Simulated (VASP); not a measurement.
# NO on Al(100): which site?, part 6 of 8

Which site of Al(100) does NO prefer, and what does it do to the work function?

VASP 6.6.1, plane waves and PAW; the level of theory is named at each step.

So far. Step 6 (The free molecule): Energy at zero smearing: -12.31764 eV. Step 7 (Relaxing the adsorbate, site ontop): The run ended after 43 ionic steps, 0.121 eV below its first step, once the forces on the free atoms met EDIFFG = -0.03.

## (8) Potential and states with the adsorbate, site ontop

Level of this step: PBE, spin-polarised, with small moments to start from; plane waves and PAW (Al, N, O) (VASP).

A static run like the clean slab's shows how the vacuum level shifts, by charge transfer, by any dipole of the adsorbate and by the slab's own rearrangement.

Contents of INCAR:

```
SYSTEM = Al16NO
PREC = Normal
ENCUT = 440
EDIFF = 1E-06
NELM = 120
ISMEAR = 1
SIGMA = 0.15
LREAL = Auto
ALGO = Fast
GGA = PE
NBANDS = 57
ISPIN = 2
MAGMOM = 0 0 0 0 0 0 0 0 0 0 0 0 0 0 0 0 0.6 0.6
LORBIT = 11
LWAVE = .FALSE.
LCHARG = .FALSE.
KPAR = 2
NCORE = 2
LASPH = .TRUE.
IDIPOL = 3
LDIPOL = .TRUE.
DIPOL = 0.5 0.5 0.528
LVHAR = .TRUE.
LVACPOTAV = .TRUE.
NEDOS = 1500
```

Contents of POSCAR:

```
Al16NO
1.0
    5.7133105993      0.0000000000      0.0000000000
    0.0000000000      5.7133105993      0.0000000000
    0.0000000000      0.0000000000     21.0598810017
Al N O
16 1 1
Selective dynamics
Direct
    0.2500000000      0.2500000000      0.3561273700  F F F
    0.7500000000      0.2500000000      0.3561273700  F F F
    0.2500000000      0.7500000000      0.3561273700  F F F
    0.7500000000      0.7500000000      0.3561273700  F F F
    0.0000000000      0.0000000000      0.4520424600  F F F
    0.5000000000      0.0000000000      0.4520424600  F F F
    0.0000000000      0.5000000000      0.4520424600  F F F
    0.5000000000      0.5000000000      0.4520424600  F F F
    0.2517835252      0.2517835252      0.5451968555  T T T
    0.7482164748      0.2517835252      0.5451968555  T T T
    0.2517835252      0.7482164748      0.5451968555  T T T
    0.7482164748      0.7482164748      0.5451968555  T T T
    0.0000000000      0.0000000000      0.6415603068  T T T
    0.5000000000      0.0000000000      0.6435156953  T T T
    0.0000000000      0.5000000000      0.6435156953  T T T
    0.5000000000      0.5000000000      0.6448715567  T T T
    0.0000000000      0.0000000000      0.7277283801  T T T
    0.0000000000      0.0000000000      0.7849071047  T T T
```

Contents of KPOINTS:

```
Automatic mesh
0
Gamma
4 4 1
0 0 0
```

Potentials, in the order of the species: Al, N and O (PBE family, release 64).

Run with:

```
$ mpirun -np 4 vasp_std
```

Output:

```text
[... set-up lines as in an earlier step ...]
 entering main loop
       N       E                     dE             d eps       ncg     rms          rms(c)
DAV:   1     0.198739807626E+03    0.19874E+03   -0.16850E+04  1368   0.663E+02
DAV:   2    -0.431893665458E+02   -0.24193E+03   -0.22772E+03  1847   0.138E+02
DAV:   3    -0.707298286222E+02   -0.27540E+02   -0.25728E+02  1903   0.421E+01
DAV:   4    -0.719463537185E+02   -0.12165E+01   -0.11808E+01  1712   0.101E+01
DAV:   5    -0.720134241390E+02   -0.67070E-01   -0.67047E-01  2208   0.239E+00    0.952E+00
RMM:   6    -0.720835430972E+02   -0.70119E-01   -0.36781E+00  1630   0.397E+00    0.101E+01
RMM:   7    -0.709952320202E+02    0.10883E+01   -0.14714E+00  1751   0.278E+00    0.755E+00
RMM:   8    -0.688562721213E+02    0.21390E+01   -0.50290E-01  1809   0.190E+00    0.451E+00
RMM:   9    -0.684289432728E+02    0.42733E+00   -0.31977E-01  1619   0.145E+00    0.199E+00
RMM:  10    -0.686120100012E+02   -0.18307E+00   -0.18477E-01  1696   0.110E+00    0.173E+00
RMM:  11    -0.686908740527E+02   -0.78864E-01   -0.44132E-02  1760   0.606E-01    0.966E-01
RMM:  12    -0.690145336641E+02   -0.32366E+00   -0.18123E-01  1786   0.862E-01    0.481E-01
RMM:  13    -0.691099015735E+02   -0.95368E-01   -0.23113E-02  1755   0.396E-01    0.571E-01
RMM:  14    -0.691498356325E+02   -0.39934E-01   -0.12264E-02  1802   0.289E-01    0.407E-01
RMM:  15    -0.690973609537E+02    0.52475E-01   -0.22413E-02  1829   0.316E-01    0.168E-01
RMM:  16    -0.691178629822E+02   -0.20502E-01   -0.31158E-03  1759   0.166E-01    0.147E-01
RMM:  17    -0.691332886224E+02   -0.15426E-01   -0.22214E-03  1764   0.120E-01    0.150E-01
RMM:  18    -0.691420318399E+02   -0.87432E-02   -0.10067E-03  1829   0.793E-02    0.100E-01
RMM:  19    -0.691581792845E+02   -0.16147E-01   -0.17041E-03  1830   0.810E-02    0.397E-02
RMM:  20    -0.691640267455E+02   -0.58475E-02   -0.44163E-04  1781   0.503E-02    0.259E-02
RMM:  21    -0.691671753218E+02   -0.31486E-02   -0.44618E-04  1856   0.400E-02    0.128E-02
RMM:  22    -0.691669113504E+02    0.26397E-03   -0.65123E-05  1817   0.213E-02    0.102E-02
RMM:  23    -0.691670566857E+02   -0.14534E-03   -0.21552E-05  1688   0.127E-02    0.610E-03
RMM:  24    -0.691671956785E+02   -0.13899E-03   -0.11599E-05  1573   0.842E-03    0.416E-03
RMM:  25    -0.691673768919E+02   -0.18121E-03   -0.10347E-05  1541   0.637E-03    0.248E-03
RMM:  26    -0.691675335383E+02   -0.15665E-03   -0.66302E-06  1504   0.471E-03    0.125E-03
RMM:  27    -0.691676126040E+02   -0.79066E-04   -0.34093E-06  1433   0.314E-03    0.994E-04
RMM:  28    -0.691676641932E+02   -0.51589E-04   -0.16736E-06  1353   0.234E-03    0.892E-04
RMM:  29    -0.691676812445E+02   -0.17051E-04   -0.50318E-07  1214   0.153E-03    0.454E-04
RMM:  30    -0.691676862895E+02   -0.50450E-05   -0.22623E-07  1073   0.112E-03    0.630E-04
RMM:  31    -0.691676875527E+02   -0.12631E-05   -0.67099E-08   913   0.836E-04    0.445E-04
RMM:  32    -0.691676886603E+02   -0.11076E-05   -0.99475E-08   972   0.852E-04    0.129E-04
RMM:  33    -0.691676887549E+02   -0.94606E-07   -0.16525E-08   701   0.633E-04
 [... a notice as in an earlier step ...]

   1 F= -.69167689E+02 E0= -.69169234E+02  d E =0.463469E-02  mag=     0.8364
```

The job ended after 2.3 min (4 MPI ranks of Intel Xeon Platinum 8259CL at 2.50GHz (Skylake/Cascade Lake), shared host; peak memory 1.4 GiB; 9.2 min of CPU time).

OUTCAR, selected parts (step 8):

```text
   NELECT =      59.0000    total number of electrons

 dipolmoment           0.000000      0.000000      0.158470 electrons x Angstroem

 E-fermi :   0.5043

 spin component 1
 k-point     1 :       0.0000    0.0000    0.0000
  band No.  band energies     occupation
    ...
     26      -0.7768      1.00000
     27      -0.7027      1.00000
     28      -0.6324      1.00000
     29      -0.1286      1.00000
     30      -0.1286      1.00000
     31       0.5445      0.28182
     32       0.7541     -0.02007
     33       0.8151     -0.00629
     34       0.8272     -0.00473
     35       0.8272     -0.00473
    ...

 k-point     2 :       0.2500    0.0000    0.0000
  band No.  band energies     occupation
    ...
     26      -0.7702      1.00000
     27      -0.3057      1.00000
     28      -0.3014      1.00000
     29       0.1716      1.00372
     30       0.2648      1.02323
     31       0.5528      0.24121
     32       1.0485     -0.00000
     33       1.1473     -0.00000
     34       1.1802     -0.00000
     35       1.2395     -0.00000
    ...

  Total       -5.1536713     -5.1536713      0.2353899      0.0000000      0.0000000      0.0000000
  in kB      -12.0114576    -12.0114576      0.5486140      0.0000000      0.0000000      0.0000000
  external PRESSURE =      -7.8247671 kB  Pullay stress =       0.0000000 kB

 POSITION                                       TOTAL-FORCE (eV/Angst)
 -----------------------------------------------------------------------------------
      1.42833      1.42833      7.50000        -0.034978     -0.034978     -0.087376
      4.28498      1.42833      7.50000         0.034978     -0.034978     -0.087376
      1.42833      4.28498      7.50000        -0.034978      0.034978     -0.087376
      4.28498      4.28498      7.50000         0.034978      0.034978     -0.087376
      0.00000      0.00000      9.51996         0.000000     -0.000000      0.141164
      2.85666      0.00000      9.51996         0.000000     -0.000000      0.073352
      0.00000      2.85666      9.51996         0.000000     -0.000000      0.073352
      2.85666      2.85666      9.51996         0.000000     -0.000000      0.141265
      1.43852      1.43852     11.48178        -0.001544     -0.001544     -0.010604
      4.27479      1.43852     11.48178         0.001544     -0.001544     -0.010604
      1.43852      4.27479     11.48178        -0.001544      0.001544     -0.010604
      4.27479      4.27479     11.48178         0.001544      0.001544     -0.010604
      0.00000      0.00000     13.51118         0.000000     -0.000000     -0.012232
      2.85666      0.00000     13.55236         0.000000     -0.000000     -0.007099
      0.00000      2.85666     13.55236         0.000000     -0.000000     -0.007099
      2.85666      2.85666     13.58092         0.000000     -0.000000     -0.001608
      0.00000      0.00000     15.32587         0.000000     -0.000000      0.004785
      0.00000      0.00000     16.53005         0.000000     -0.000000     -0.013959
 -----------------------------------------------------------------------------------
    total drift:                               -0.000000     -0.000000      0.074032

  FREE ENERGIE OF THE ION-ELECTRON SYSTEM (eV)
  ---------------------------------------------------
  free  energy   TOTEN  =       -69.1676887549 eV

  energy  without entropy=      -69.1723234402  energy(sigma->0) =      -69.16923365

 vacuum level on the upper side and lower side of the slab         5.621         4.740

 magnetization (x)
# of ion       s       p       d       tot
------------------------------------------
    1        0.001  -0.001   0.000  -0.001
    2        0.001  -0.001   0.000  -0.001
    3        0.001  -0.001   0.000  -0.001
    4        0.001  -0.001   0.000  -0.001
    5        0.000   0.007   0.000   0.007
    6       -0.001  -0.000   0.000  -0.002
    7       -0.001  -0.000   0.000  -0.002
    8       -0.001  -0.004   0.000  -0.005
    9       -0.001   0.002   0.000   0.001
   10       -0.001   0.002   0.000   0.001
   11       -0.001   0.002   0.000   0.001
   12       -0.001   0.002   0.000   0.001
   13       -0.001  -0.003   0.000  -0.004
   14        0.002  -0.007   0.000  -0.005
   15        0.002  -0.007   0.000  -0.005
   16       -0.002   0.002   0.000  -0.000
   17        0.008   0.297   0.000   0.305
   18        0.004   0.319   0.000   0.323
--------------------------------------------------
tot          0.008   0.604   0.000   0.613

[... 8 parts as in an earlier step ...]

[... 14 further parts left out ...]
```

Numbers from this step:

- electronic cycles: 33
- Fermi energy: 0.5043 eV
- moment of the cell, from the last line of the log: 0.8364 μB
- dipole moment: 0, 0, 0.1585 e·Å
- vacuum levels: 5.621, 4.74 eV
- work functions of the upper and lower face: 5.117, 4.236 eV

The planar average of the electrostatic potential oscillates, so the rows of the table below give means over windows of 1 Å about each position, cut where the curve ends. Its maxima inside the range that stand out by 2 % of the span (Å: eV): 8.5: -2.13, 10.5: -2.34, 12.5: -1.82, 16.0: 3.21. Its minima: 7.5: -15.3, 9.6: -15.3, 11.5: -15.3, 13.6: -15.3, 16.4: 2.48.

Zero at the Fermi level. Planar average of the electrostatic potential against height; means over each step:

height (Å), planar average of the electrostatic potential (eV) and a bar from the least value:
```
        0        5.1 ##############################
        1        4.3 ############################
        2        4.2 ############################
        3        4.2 ############################
        4        4.2 ############################
        5        4.1 ############################
        6        2.8 #########################
        7       -7.3 ##
        8       -8.0 #
        9       -7.9 #
       10       -8.4 
       11       -8.4 
       12       -7.8 #
       13       -7.3 ##
       14       -8.1 #
       15        1.4 ######################
       16        2.7 #########################
       17        3.9 ###########################
       18        5.1 ##############################
       19        5.1 ##############################
       20        5.1 ##############################
```

Density of states in the PAW spheres, an atom over height of the layer and energy from the Fermi level.

Ten even steps from '_' (0.001 states/eV) to '@' (0.557 states/eV), each cell a mean:
```
........::++++
::........%%@@
..__..__..##%%
::......::##@@
::::::....++%%
::::--::::**@@
......__..::==
..............
::....::::__::
......__..__::
..........__..
::....--::__..
--::::::--__..
......__..____
______________
__..__________
::----::::____
..::::....____
______________
::......::____
..........____
..______..____
```
Columns: height of the layer (Å) from 7.5 to 16.5 (not evenly spaced); rows upwards: energy from the Fermi level (eV) from -4.9 to 0.5.

Force by atom:

```csv
atom,x (eV/Å),y (eV/Å),z (eV/Å),size
Al1,-0.035,-0.035,-0.087,0.100
Al2,0.035,-0.035,-0.087,0.100
Al3,-0.035,0.035,-0.087,0.100
Al4,0.035,0.035,-0.087,0.100
Al5,0.000,0.000,0.141,0.141
Al6,0.000,0.000,0.073,0.073
Al7,0.000,0.000,0.073,0.073
Al8,0.000,0.000,0.141,0.141
Al9,-0.002,-0.002,-0.011,0.011
Al10,0.002,-0.002,-0.011,0.011
Al11,-0.002,0.002,-0.011,0.011
Al12,0.002,0.002,-0.011,0.011
Al13,0.000,0.000,-0.012,0.012
Al14,0.000,0.000,-0.007,0.007
Al15,0.000,0.000,-0.007,0.007
Al16,0.000,0.000,-0.002,0.002
N17,0.000,0.000,0.005,0.005
O18,0.000,0.000,-0.014,0.014
```

The map of layer states is cut here 0.5 eV above the Fermi level, so it leaves out the states above that, and it starts at -5 eV, leaving out a taller peak below that would set the scale.

At the end the adsorbate's closest contact with the slab is N-Al at 1.81 Å, nearly straight above the slab's atom, and its lowest atom lies 1.74 Å above the highest atom of the slab.

The vacuum level lies 5.12 eV above the Fermi level at the upper face; the two faces differ by 0.88 eV, the step that the slab's dipole of 0.158 e·Å makes.

VASP counts the dipole in electrons times Å, so a positive number points the physical dipole along −c.

The program warns that it found no field-free vacuum at its default tolerance, so these levels carry more doubt.

On this mesh the fine structure of the density of states is sampling noise, and high empty states may be cut by the number of bands.

[end of part 6 of 8]

[Lines on the potential files, build, host, timing and source positions are cut from VASP's logs without a mark.]

[Logs are printed without paths, hosts, clocks, repeated set-up lines and the standing remarks that a program may print on its own settings, such as how far it seeks lower states.]

[Hosts, paths, dates, database ids (printed as entryN), source tags and the programs' standing remarks are cut or masked in the printed files.]

[Runs that stopped without an error message from VASP are left out.]

[In band tables of VASP the shares of atoms and orbitals are scaled to a sum of 1 inside the atoms' spheres.]
